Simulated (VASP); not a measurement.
# ScInAg (P1) in VASP: single point with r2SCAN

Aim: the single point of ScInAg with r2SCAN.

Everything below comes from runs of VASP 6.6.1. Logs are shortened: lines on timing, memory, paths and dates and some standing lists are left out, and cuts for length are marked.

### Step 1. The structure

The typed cell holds 9 atoms: a = 6.984 Å, b = 7.074 Å, c = 4.339 Å, α = 91.31°, β = 88.88°, γ = 59.56°.

The cell was built by a generator and needn't be a form met in nature.

### Step 2. Single point, r2SCAN

File POSCAR:

```
ScInAg
1.0
    3.4451077100      6.0746905600      0.0690822700
   -3.5352462000      6.1267320400     -0.0812215500
    0.0920877000     -0.0042944500      4.3378807000
Sc Ag In
3 3 3
Direct
    0.5368440000      0.4425600000      0.4793930000
    0.4254950000      0.9906660000      0.4802700000
    0.9919640000      0.5925760000      0.4615770000
    0.2835190000      0.7462380000      0.9883200000
    0.7438950000      0.0142900000      0.0441840000
    0.9999140000      0.2446060000      0.9651640000
    0.6488570000      0.6916640000      0.9704860000
    0.3111540000      0.3616280000      0.9682150000
    0.9820380000      0.9479350000      0.5284790000
```

File INCAR.step1:

```
  ALGO = Normal
  EDIFF = 1E-4
  ENCUT = 520
  GGA = PE
  ISMEAR = -5
  LASPH = True
  LCHARG = False
  LMAXMIX = 4
  LREAL = False
  LWAVE = True
  NBANDS = 62
  NELM = 100
  PREC = Accurate
  SIGMA = 0.1
```

File INCAR.step2:

```
  ALGO = Normal
  EDIFF = 1E-7
  ENCUT = 520
  ISIF = 2
  ISMEAR = -1
  ISTART = 1
  LASPH = True
  LCHARG = False
  LMAXMIX = 4
  LMIXTAU = True
  LORBIT = 10
  LREAL = False
  LWAVE = False
  METAGGA = R2SCAN
  NBANDS = 62
  NELM = 100
  PREC = Accurate
  SIGMA = 0.1
```

File KPOINTS:

```
k-points
0
Gamma
  3 3 4
```

Potentials or basis: VASP PAW PBE potentials, release 64 (Sc_sv, Ag, In_d).

Started as:

```sh
cat potpaw_PBE.64/Sc_sv/POTCAR potpaw_PBE.64/Ag/POTCAR potpaw_PBE.64/In_d/POTCAR > POTCAR
cp INCAR.step1 INCAR
mpirun -np 1 vasp_std > vasp.out
cp INCAR.step2 INCAR
mpirun -np 1 vasp_std > vasp.out
```

OUTCAR:

```text
EDIFF = 1E-7
   ENCUT = 520
   ISIF = 2
   ISMEAR = -1
   ISTART = 1
   LASPH = True
   LORBIT = 10
   LREAL = False
   METAGGA = R2SCAN
   NELM = 100
   PREC = Accurate

 ion  position               nearest neighbor table
   1  0.537  0.443  0.479-   8 2.85   4 2.90   8 2.95   4 2.96   7 3.09   5 3.17   7 3.18   9 3.32
                             3 3.40   9 3.71
   2  0.425  0.991  0.480-   7 2.85   7 2.90   5 2.96   8 3.09   4 3.19   9 3.26   4 3.26   6 3.26
                             8 3.27   5 3.40   6 3.48
   3  0.992  0.593  0.462-   9 2.49   8 2.86   7 3.02   8 3.02   7 3.06   5 3.21   6 3.21   6 3.31
                             1 3.40   4 3.42
   4  0.284  0.746  0.988-   7 2.38   8 2.63   9 2.77   1 2.90   9 2.93   1 2.96   6 3.05   2 3.19
                             5 3.25   2 3.26   3 3.42
   5  0.744  0.014  0.044-   9 2.61   9 2.65   7 2.69   8 2.80   2 2.96   6 2.99   1 3.17   3 3.21
                             4 3.25   2 3.40
   6  1.000  0.245  0.965-   8 2.69   9 2.85   7 2.85   5 2.99   4 3.05   3 3.21   2 3.26   9 3.30
                             3 3.31   2 3.48
   7  0.649  0.692  0.970-   4 2.38   5 2.69   2 2.85   6 2.85   2 2.90   3 3.02   3 3.06   1 3.09
                             1 3.18   8 3.99
   8  0.311  0.362  0.968-   4 2.63   6 2.69   5 2.80   1 2.85   3 2.86   1 2.95   3 3.02   2 3.09
                             2 3.27   7 3.99
   9  0.982  0.948  0.528-   3 2.49   5 2.61   5 2.65   4 2.77   6 2.85   4 2.93   2 3.26   6 3.30
                             1 3.32   1 3.71

  LATTYP: Found a triclinic cell.
 ALAT       =     4.3388601676
 B/A-ratio  =     2.5427063577
 C/A-ratio  =     3.4473769381
 COS(alpha) =     0.0005208638
 COS(beta)  =     0.5784045667
 COS(gamma) =     0.7742205480

  Lattice vectors:

 A1 = (  -0.0920877000,   0.0042944500,  -4.3378807000)
 A2 = (   3.2609323100,   6.0832794600,  -8.6066791300)
 A3 = (  -0.0940369100, -12.1928337000,  -8.6636221200)

Analysis of symmetry for initial positions (statically):
=====================================================================
 Subroutine PRICEL returns:
 Original cell was already a primitive cell.

 Routine SETGRP: Setting up the symmetry group for a
 triclinic supercell.

 Subroutine GETGRP returns: Found  1 space group operations
 (whereof  1 operations were pure point group operations)
 out of a pool of  2 trial point group operations.

The static configuration has the point symmetry C_1 .

Analysis of symmetry for dynamics (positions and initial velocities):
=====================================================================
 Subroutine PRICEL returns:
 Original cell was already a primitive cell.
[... 139 lines left out ...]
  Thomas-Fermi vector in A             =   2.483347
   LORBIT       =     10    0 simple, 1 ext, 2 COOP (PROOUT), +10 PAW based schemes
   METAGGA = R2SCAN    functional components
   LHFCALC =     F    Hartree Fock is set to
   AEXX    =    0.0000 exact exchange contribution
   IVDW    =     0    specifies the selected vdW correction
   LEPSILON=     F    determine dielectric tensor
   LRPA    =     F    only Hartree local field effects (RPA)
 non-spin polarized calculation
  energy-cutoff  :      520.00
  volume of cell :      184.63
 maximum number of plane-waves:      4991
 NGX is ok and might be reduce to    54
   NGX = 25   NGY = 27   NGZ = 17

 number of electron     105.0000000 magnetization

 Free energy of the ion-electron system (eV)
  ---------------------------------------------------
  ext. energy  EPLUGINS =         0.00000000
  ---------------------------------------------------
  free energy    TOTEN  =      -167.07960739 eV

  energy without entropy =     -166.86031060  energy(sigma->0) =     -166.96995899

 E-fermi :   7.2351     XC(G=0): -11.8983

 val. band max:        7.2337160694   @ k =   0.3333   0.3333   0.0000
 cond. band min:       7.2700918159   @ k =  -0.3333  -0.0000   0.2500
 fundamental gap:      0.0363757465
 Fermi energy:         7.2350666421

 k-point     1 :       0.0000    0.0000    0.0000
  band No.  band energies     occupation
      1     -44.8557      2.00000
      2     -44.8354      2.00000
      3     -44.4789      2.00000
      4     -22.5558      2.00000
      5     -22.5315      2.00000
      6     -22.5229      2.00000
[... 1224 lines left out ...]
     61       9.5086      0.00000
     62       9.5684      0.00000

------------------------ aborting loop because EDIFF is reached ----------------------------------------

  FORCE on cell =-STRESS in cart. coord.  units (eV):
  Direction    XX          YY          ZZ          XY          YZ          ZX
  --------------------------------------------------------------------------------------
  -------------------------------------------------------------------------------------
  Total        7.6641356     14.2478638      6.2867809      0.4350655      1.1770146     -2.6227745
  in kB       66.5060309    123.6367562     54.5539470      3.7753091     10.2136197    -22.7592945
  external PRESSURE =      81.5655780 kB  Pullay stress =       0.0000000 kB

 VOLUME and BASIS-vectors are now :
 -----------------------------------------------------------------------------
  energy-cutoff  :      520.00
  volume of cell :      184.63
      direct lattice vectors                 reciprocal lattice vectors
     3.445107710  6.074690560  0.069082270     0.143942174  0.083018076 -0.002973523
    -3.535246200  6.126732040 -0.081221550    -0.142722985  0.080906379  0.003109924
     0.092087700 -0.004294450  4.337880700    -0.004964644  0.000192782  0.230632901

 POSITION                                       TOTAL-FORCE (eV/Angst)
 -----------------------------------------------------------------------------------
      0.32907      5.97055      2.08069         0.718624      0.751597     -0.345630
     -1.99215      8.65223      2.03228        -1.012812      0.361207      0.200259
      1.36503      9.65445      2.02266         1.505450     -3.097064     -0.003125
     -1.57037      6.29005      4.24619        -2.858346     -1.952490      0.352928
      2.51635      4.60629      0.24189        -0.600719     -0.019385     -0.228256
      2.66895      7.56866      4.23598        -0.104776     -0.472504      0.135589
     -0.12045      8.17508      4.19850         2.818619      1.729829     -0.143286
     -0.11732      4.10160      4.19212         0.974966     -0.948958      0.043816
      0.08071     11.77105      2.28333        -1.441006      3.647768     -0.012295
 -----------------------------------------------------------------------------------
    total drift:                                0.000152     -0.000841     -0.001883

  FREE ENERGIE OF THE ION-ELECTRON SYSTEM (eV)
  ---------------------------------------------------
  free  energy   TOTEN  =      -167.0796073871 eV

  energy  without entropy=     -166.8603106015  energy(sigma->0) =     -166.96995899

 total charge

# of ion       s       p       d       tot
------------------------------------------
    1        2.177   6.117   0.972   9.267
    2        2.173   6.113   0.968   9.254
    3        2.195   6.138   1.081   9.414
    4        0.545   0.494   9.096  10.136
    5        0.517   0.446   9.089  10.052
    6        0.475   0.338   9.099   9.912
    7        0.926   1.018   9.853  11.797
    8        0.919   0.991   9.833  11.743
    9        0.936   0.908   9.857  11.701
--------------------------------------------------
tot         10.863  22.565  59.848  93.276
```

Run time: 14 min. Hardware: 1 thread of Intel Xeon 6975P-C (Granite Rapids), shared host; peak memory 0.43 GiB.

Results:

```yaml
Free_energy: -167.0796 eV
Pressure: 8.2 GPa
Largest_force: 3.922 eV/Å
Band_gap_on_the_k_mesh: none (metal or under the smearing width)
Valence_electrons_inside_the_program's_atomic_spheres: Sc 9.27, 9.25, 9.41; Ag 10.14, 10.05, 9.91; In 11.80, 11.74, 11.70
```

Forces in eV/Å, atoms in the order of the input:
```
Sc   0.719  0.752 -0.346
Sc  -1.013  0.361  0.200
Sc   1.505 -3.097 -0.003
Ag  -2.858 -1.952  0.353
Ag  -0.601 -0.019 -0.228
Ag  -0.105 -0.473  0.136
In   2.819  1.730 -0.143
In   0.975 -0.949  0.044
In  -1.441  3.648 -0.012
```

Stress tensor (GPa, compression positive):
```
 6.65  0.38 -2.28
 0.38 12.36  1.02
-2.28  1.02  5.46
```

Levels at points of the mesh, in eV from the Fermi level:
```
           k point  band 50  band 51  band 52  band 53  band 54  band 55  band 56  band 57
(0.00, 0.00, 0.00)    -0.36    -0.17     0.12     0.75     0.88     0.97     1.11     1.43
(0.00, 0.00, 0.50)    -1.57    -1.18    -0.94    -0.81    -0.41     0.80     1.43     1.59
```

Caveat: the k mesh is coarse (spacing up to 0.36 Å⁻¹), so the values aren't converged; the PAW data sets were made with another functional, which shifts forces and pressure a little; tetrahedron occupations give inexact forces and stress in metals.
